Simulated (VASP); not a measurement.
These are optB88-vdW, VASP's PBE PAW potentials (set 64) (plane waves; VASP 6.6.1) values and carry that method's errors.

The input files of a VASP run:

File POSCAR:
```
MoSe2
1
    1.6994388456    -2.9435148716     0.0000000000
    1.6994388456     2.9435148716     0.0000000000
    0.0000000000     0.0000000000    13.4357959425
Mo Se
2 4
Direct
  0.3333330000   0.6666670000   0.2500000000
  0.6666670000   0.3333330000   0.7500000000
  0.3333330000   0.6666670000   0.8773122637
  0.6666670000   0.3333330000   0.3773122637
  0.6666670000   0.3333330000   0.1226877363
  0.3333330000   0.6666670000   0.6226877363
```

KPOINTS:
```
Automatic
0
G
8 8 2
0 0 0
```

INCAR:
```
SYSTEM = MoSe2
PREC = Accurate; ENCUT = 520; LREAL = .FALSE.
LASPH = .TRUE.
EDIFF = 1E-7; NELM = 100; ALGO = Normal
LMAXMIX = 4
ISMEAR = 0; SIGMA = 0.05
GGA = BO; LUSE_VDW = .TRUE.; AGGAC = 0.0
PARAM1 = 0.1833333333; PARAM2 = 0.22
IBRION = 2; NSW = 30; ISIF = 4
EDIFFG = -0.01
LWAVE = .FALSE.; LCHARG = .FALSE.
```

POTCAR, in this order: Mo_sv Se (PBE.64 set). Program: vasp_std.

Task: What will the output report for the number of irreducible k-points (NKPTS), largest plane-wave count, number of space-group operations, FFT grid (NGX, NGY, NGZ)?

Result: 
The number of irreducible k-points (NKPTS) is 20. The largest plane-wave count is 3648, the number of space-group operations is 24 and the FFT grid (NGX, NGY, NGZ) comes out as 28 × 28 × 100.

The compound is MoSe2 in the 2H layered structure. This cell is one point of a volume scan, at 1.06 of the reference volume. Symmetry was kept, so distortions that lower it aren't found.
